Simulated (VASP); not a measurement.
# LuAl3 (Pmm2) in VASP: single point with PBEsol

Aim: the single point of LuAl3 with PBEsol.

Everything below comes from runs of VASP 6.6.1. Logs are shortened: lines on timing, memory, paths and dates and some standing lists are left out, and cuts for length are marked.

## 1. The cell of the first run

It takes space group Pmm2 (No. 25, orthorhombic). Conventional cell: a = 4.147 Å, b = 4.147 Å, c = 4.147 Å, α = 90.00°, β = 90.00°, γ = 90.00°. Within 3.8 Å of Lu (site symmetry mm2) lie 12 Al at 2.85 to 3.02 Å. Within 3.8 Å of Al (site symmetry mm2) lie 4 Lu at 2.85 to 3.02 Å and 8 Al at 2.85 to 3.02 Å. Within 3.8 Å of Al (site symmetry mm2) lie 8 Al at 2.85 to 3.02 Å and 4 Lu at 2.93 Å. Within 3.9 Å of Al (site symmetry mm2) lie 4 Lu at 2.93 Å and 8 Al at 2.93 Å.

## 2. Single point, PBEsol (atom 2 (Al) moved 0.12 Å along z)

INCAR

```
SYSTEM = LuAl3
ALGO     = Normal         ! electronic algorithm
EDIFF    = 1E-6           ! SCF threshold, eV
ENCUT    = 600            ! plane-wave cutoff, eV
GGA      = PS             ! functional
GGA_COMPAT= .FALSE.      
ISIF     = 2              ! what is computed and relaxed
ISMEAR   = 0              ! smearing method
LASPH    = .TRUE.         ! aspherical terms in the spheres
LCHARG   = .FALSE.        ! write CHGCAR
LREAL    = .FALSE.        ! projectors in reciprocal space
LWAVE    = .FALSE.        ! write WAVECAR
NBANDS   = 25             ! bands
NELM     = 120            ! most SCF steps
PREC     = Accurate       ! precision mode
SIGMA    = 0.05           ! smearing width, eV
```

KPOINTS

```
k-points
0
G
  8 8 8
  0 0 0
```

POSCAR

```
LuAl3
1.0
    4.1469057711      0.0000000000      0.0000000000
    0.0000000000      4.1469057711      0.0000000000
    0.0000000000      0.0000000000      4.1469057711
Lu Al
1 3
Direct
    0.0000000000      0.0000000000      0.0000000000
    0.0000000000      0.5000000000      0.5289372382
    0.5000000000      0.5000000000      0.0000000000
    0.5000000000      0.0000000000      0.5000000000
```

Potentials or basis: VASP PAW PBE potentials, release 64 (Lu, Al).

Run with:

```console
cat potpaw_PBE.64/Lu/POTCAR potpaw_PBE.64/Al/POTCAR > POTCAR
mpirun -np 1 vasp_std > vasp.out
```

OUTCAR:

```text
SYSTEM = LuAl3
   EDIFF = 1E-6
   ENCUT = 600
   GGA = PS
   ISIF = 2
   ISMEAR = 0
   LASPH = .TRUE.
   LREAL = .FALSE.
   NELM = 120
   PREC = Accurate

 ion  position               nearest neighbor table
   1  0.000  0.000  0.000-   2 2.85   2 2.85   4 2.93   4 2.93   3 2.93   3 2.93   3 2.93   4 2.93
                             4 2.93   3 2.93   2 3.02   2 3.02
   2  0.000  0.500  0.529-   1 2.85   3 2.85   1 2.85   3 2.85   4 2.93   4 2.93   4 2.93   4 2.93
                             1 3.02   3 3.02   3 3.02   1 3.02
   3  0.500  0.500  0.000-   2 2.85   2 2.85   4 2.93   4 2.93   1 2.93   4 2.93   4 2.93   1 2.93
                             1 2.93   1 2.93   2 3.02   2 3.02
   4  0.500  0.000  0.500-   1 2.93   3 2.93   1 2.93   3 2.93   3 2.93   3 2.93   1 2.93   1 2.93
                             2 2.93   2 2.93   2 2.93   2 2.93

  LATTYP: Found a simple cubic cell.
 ALAT       =     4.1469057711

  Lattice vectors:

 A1 = (   4.1469057711,   0.0000000000,   0.0000000000)
 A2 = (   0.0000000000,   4.1469057711,   0.0000000000)
 A3 = (   0.0000000000,   0.0000000000,   4.1469057711)

Analysis of symmetry for initial positions (statically):
=====================================================================
 Subroutine PRICEL returns:
 Original cell was already a primitive cell.

 Routine SETGRP: Setting up the symmetry group for a
 simple cubic supercell.

 Subroutine GETGRP returns: Found  4 space group operations
 (whereof  4 operations were pure point group operations)
 out of a pool of 48 trial point group operations.

The static configuration has the point symmetry C_2v.

Analysis of symmetry for dynamics (positions and initial velocities):
=====================================================================
 Subroutine PRICEL returns:
 Original cell was already a primitive cell.

 Routine SETGRP: Setting up the symmetry group for a
 simple cubic supercell.

 Subroutine GETGRP returns: Found  4 space group operations
 (whereof  4 operations were pure point group operations)
 out of a pool of 48 trial point group operations.

The dynamic configuration has the point symmetry C_2v.

 Subroutine INISYM returns: Found  4 space group operations
 (whereof  4 operations are pure point group operations),
 and found     1 'primitive' translations

----------------------------------------------------------------------------------------

                                     Primitive cell

  volume of cell :      71.3136

  direct lattice vectors                    reciprocal lattice vectors
     4.146905771  0.000000000  0.000000000     0.241143651  0.000000000  0.000000000
     0.000000000  4.146905771  0.000000000     0.000000000  0.241143651  0.000000000
     0.000000000  0.000000000  4.146905771     0.000000000  0.000000000  0.241143651

  length of vectors
     4.146905771  4.146905771  4.146905771     0.241143651  0.241143651  0.241143651

  position of ions in fractional coordinates (direct lattice)
     0.000000000  0.000000000  0.000000000
     0.000000000  0.500000000  0.528937238
     0.500000000  0.500000000  0.000000000
     0.500000000  0.000000000  0.500000000

  ion indices of the primitive-cell ions
   primitive index   ion index
                 1           1
                 2           2
                 3           3
                 4           4

----------------------------------------------------------------------------------------

 KPOINTS: k-points

Automatic generation of k-mesh.
 Grid dimensions read from file:
 generate k-points for:    8    8    8

 Generating k-lattice:

  Cartesian coordinates                     Fractional coordinates (reciprocal lattice)
     0.030142956  0.000000000  0.000000000     0.125000000  0.000000000  0.000000000
     0.000000000  0.030142956  0.000000000     0.000000000  0.125000000  0.000000000
     0.000000000  0.000000000  0.030142956     0.000000000  0.000000000  0.125000000

  Length of vectors
     0.030142956  0.030142956  0.030142956

  Shift w.r.t. Gamma in fractional coordinates (k-lattice)
     0.000000000  0.000000000  0.000000000

 Subroutine IBZKPT returns following result:
 ===========================================

 Found    125 irreducible k-points:

 Following reciprocal coordinates:
            Coordinates               Weight
  0.000000  0.000000  0.000000      1.000000
  0.125000  0.000000  0.000000      2.000000
  0.000000  0.125000  0.000000      2.000000
  0.000000  0.000000  0.125000      2.000000
  0.250000  0.000000  0.000000      2.000000
  0.000000  0.250000  0.000000      2.000000
[... 16 lines left out ...]
  0.375000  0.125000  0.000000      4.000000
  0.000000  0.375000  0.125000      4.000000
 [... further k-points ...]
   k-points           NKPTS =    125   k-points in BZ     NKDIM =    125   number of bands    NBANDS=     25
   number of dos      NEDOS =    301   number of ions     NIONS =      4
   total plane-waves  NPLWV =  46656
   dimension x,y,z NGX =    36 NGY =   36 NGZ =   36
   dimension x,y,z NGXF=    72 NGYF=   72 NGZF=   72
   ions per type =               1   3
   NGX,Y,Z   is equivalent  to a cutoff of  14.43, 14.43, 14.43 a.u.
   NGXF,Y,Z  is equivalent  to a cutoff of  28.86, 28.86, 28.86 a.u.
 SYSTEM =  LuAl3
   PREC   = accura    normal or accurate (medium, high low for compatibility)
   ISTART =      0    job   : 0-new  1-cont  2-samecut
   ICHARG =      2    charge: 1-file 2-atom 10-const
   ISPIN  =      1    spin polarized calculation?
   LNONCOLLINEAR =      F non collinear calculations
   LSORBIT =      F    spin-orbit coupling
   LASPH  =      T    aspherical Exc in radial PAW
   ENCUT  =  600.0 eV  44.10 Ry    6.64 a.u.   8.28  8.28  8.28*2*pi/ulx,y,z
   NELM   =    120;   NELMIN=  2; NELMDL= -5     # of ELM steps
   EDIFF  = 0.1E-05   stopping-criterion for ELM
   LREAL  =      F    real-space projection
   EDIFFG = 0.1E-04   stopping-criterion for IOM
   NSW    =      0    number of steps for IOM
   IBRION =     -1    ionic relax: 0-MD 1-quasi-New 2-CG
   NFREE  =      0    steps in history (QN), initial steepest desc. (CG)
   ISIF   =      2    stress and relaxation
   ISYM   =      2    0-nonsym 1-usesym 2-fastsym
   POTIM  = 0.5000    time-step for ionic-motion
   TEBEG  =    0.0;   TEEND  =   0.0 temperature during run
   PSTRESS=    0.0 pullay stress
   NELECT =      34.0000    total number of electrons
   NUPDOWN=      -1.0000    fix difference up-down
   EMIN   =  10.00;   EMAX   =-10.00  energy-range for DOS
   EFERMI =   0.00;   METHOD = LEGACY
   ISMEAR =     0;   SIGMA  =   0.05  broadening in eV -4-tet -1-fermi 0-gaus
   EFERMI_NEDOS =   21; number of points for ismear=-14 and -15
   IALGO  =     38    algorithm
   IMIX   =      4    mixing-type and parameters
     AMIX     =   0.40;   BMIX     =  1.00
     AMIX_MAG =   1.60;   BMIX_MAG =  1.00
  volume/ion in A,a.u.               =      17.83       120.31
  Fermi-wavevector in a.u.,A,eV,Ry     =   1.278921  2.416810 22.254210  1.635638
  Thomas-Fermi vector in A             =   2.411436
   LORBIT       =      0    0 simple, 1 ext, 2 COOP (PROOUT), +10 PAW based schemes
   GGA     = PS    functional components
   LHFCALC =     F    Hartree Fock is set to
   AEXX    =    0.0000 exact exchange contribution
   IVDW    =     0    specifies the selected vdW correction
   LEPSILON=     F    determine dielectric tensor
   LRPA    =     F    only Hartree local field effects (RPA)
 non-spin polarized calculation
 Gauss-broadening in eV      SIGMA  =   0.05
  energy-cutoff  :      600.00
  volume of cell :       71.31
 maximum number of plane-waves:      2409
 NGX is ok and might be reduce to    36
   NGX = 17   NGY = 17   NGZ = 17

 number of electron      34.0000010 magnetization

 Free energy of the ion-electron system (eV)
  ---------------------------------------------------
  ext. energy  EPLUGINS =         0.00000000
  ---------------------------------------------------
  free energy    TOTEN  =       -18.90007600 eV

  energy without entropy =      -18.89668866  energy(sigma->0) =      -18.89838233

 E-fermi :   6.4466     XC(G=0): -10.8718

 val. band max:        6.4462476561   @ k =   0.1250   0.2500   0.1250
 cond. band min:       6.4482673834   @ k =   0.3750   0.2500   0.0000
 fundamental gap:      0.0020197274
 Fermi energy:         6.4466204995

 k-point     1 :       0.0000    0.0000    0.0000
  band No.  band energies     occupation
      1     -49.1892      2.00000
      2     -19.9331      2.00000
      3     -19.9295      2.00000
      4     -19.9261      2.00000
      5      -3.5761      2.00000
      6       1.8025      2.00000
[... 17 lines left out ...]
     24      11.3840      0.00000
     25      12.4943      0.00000

 k-point     2 :       0.1250    0.0000    0.0000
  band No.  band energies     occupation
      1     -49.1891      2.00000
      2     -19.9350      2.00000
      3     -19.9323      2.00000
      4     -19.9288      2.00000
      5      -3.4211      2.00000
      6       1.7930      2.00000
[... 17 lines left out ...]
     24      11.9050      0.00000
     25      12.7069      0.00000

 k-point     3 :       0.0000    0.1250    0.0000
  band No.  band energies     occupation
      1     -49.1891      2.00000
      2     -19.9420      2.00000
      3     -19.9288      2.00000
      4     -19.9253      2.00000
      5      -3.4209      2.00000
      6       1.7931      2.00000
[... 552 lines left out ...]
 k-point    23 :       0.3750    0.1250    0.0000
  band No.  band energies     occupation
      1     -49.1884      2.00000
      2     -19.9766      2.00000
      3     -19.9374      2.00000
      4     -19.9247      2.00000
      5      -2.1000      2.00000
      6       0.1032      2.00000
[... 17 lines left out ...]
     24      11.7943      0.00000
     25      12.2130      0.00000

 k-point    24 :       0.0000    0.3750    0.1250
  band No.  band energies     occupation
      1     -49.1884      2.00000
      2     -19.9839      2.00000
      3     -19.9338      2.00000
      4     -19.9212      2.00000
      5      -2.0999      2.00000
      6       0.1054      2.00000
[... 17 lines left out ...]
     24      11.7981      0.00000
     25      12.2191      0.00000

 [... further k-points ...]

------------------------ aborting loop because EDIFF is reached ----------------------------------------

  FORCE on cell =-STRESS in cart. coord.  units (eV):
  Direction    XX          YY          ZZ          XY          YZ          ZX
  --------------------------------------------------------------------------------------
  -------------------------------------------------------------------------------------
  Total        0.2025734      0.3184688      0.2472577      0.0000000      0.0000000      0.0000000
  in kB        4.5511429      7.1549222      5.5550500      0.0000000      0.0000000      0.0000000
  external PRESSURE =       5.7537050 kB  Pullay stress =       0.0000000 kB

 VOLUME and BASIS-vectors are now :
 -----------------------------------------------------------------------------
  energy-cutoff  :      600.00
  volume of cell :       71.31
      direct lattice vectors                 reciprocal lattice vectors
     4.146905771  0.000000000  0.000000000     0.241143651  0.000000000  0.000000000
     0.000000000  4.146905771  0.000000000     0.000000000  0.241143651  0.000000000
     0.000000000  0.000000000  4.146905771     0.000000000  0.000000000  0.241143651

 POSITION                                       TOTAL-FORCE (eV/Angst)
 -----------------------------------------------------------------------------------
      0.00000      0.00000      0.00000         0.000000      0.000000      0.595825
      0.00000      2.07345      2.19345         0.000000      0.000000     -0.791593
      2.07345      2.07345      0.00000         0.000000      0.000000      0.181453
      2.07345      0.00000      2.07345         0.000000      0.000000      0.014315
 -----------------------------------------------------------------------------------
    total drift:                               -0.000000     -0.000000      0.000846

  FREE ENERGIE OF THE ION-ELECTRON SYSTEM (eV)
  ---------------------------------------------------
  free  energy   TOTEN  =       -18.9000759952 eV

  energy  without entropy=      -18.8966886649  energy(sigma->0) =      -18.89838233
```

It took 2.2 min on 1 thread of AMD EPYC 9R45 (Zen 5), shared host; peak memory 0.38 GiB.

Results:

| Item | Value |
| --- | --- |
| Free energy | -18.9001 eV |
| Pressure | 0.6 GPa |
| Largest force | 0.792 eV/Å |
| Band gap on the k mesh | zero (bands 17 and 18 overlap by 3.26 eV) |

Forces in eV/Å, atoms in the order of the input:
```
Lu   0.000  0.000  0.596
Al   0.000  0.000 -0.792
Al   0.000  0.000  0.181
Al   0.000  0.000  0.014
```

Stress tensor (GPa, compression positive):
```
0.46 0.00 0.00
0.00 0.72 0.00
0.00 0.00 0.56
```

Levels at points of the mesh, in eV from the Fermi level:
| k point | band 14 | band 15 | band 16 | band 17 | band 18 | band 19 | band 20 | band 21 |
| --- | --- | --- | --- | --- | --- | --- | --- | --- |
| (0.00, 0.00, 0.00) | -2.93 | -1.60 | -1.60 | -1.57 | 1.01 | 1.81 | 1.81 | 1.83 |
| (0.50, 0.00, 0.00) | -1.88 | -1.88 | -1.76 | 0.56 | 1.18 | 1.27 | 1.53 | 2.46 |
| (0.00, 0.50, 0.00) | -1.89 | -1.87 | -1.72 | 0.56 | 1.22 | 1.22 | 1.50 | 2.41 |
| (0.00, 0.00, 0.50) | -1.88 | -1.88 | -1.75 | 0.59 | 1.20 | 1.22 | 1.52 | 2.39 |
| (0.50, 0.50, 0.00) | -4.59 | -4.59 | -0.65 | -0.62 | 1.14 | 1.52 | 2.60 | 3.26 |
| (0.00, 0.50, 0.50) | -4.59 | -4.58 | -0.69 | -0.64 | 1.19 | 1.51 | 2.57 | 3.31 |
| (0.50, 0.00, 0.50) | -4.59 | -4.58 | -0.66 | -0.65 | 1.16 | 1.51 | 2.59 | 3.30 |
| (0.50, 0.50, 0.50) | -4.62 | -4.08 | -2.57 | -2.57 | -2.56 | 0.35 | 4.12 | 4.14 |

Caveat: the cell differs from its parent crystal (atom 2 (Al) moved 0.12 Å along z); the PAW data sets were made with another functional, which shifts forces and pressure a little; spin-orbit coupling is left out, which moves the levels of the heavy elements.
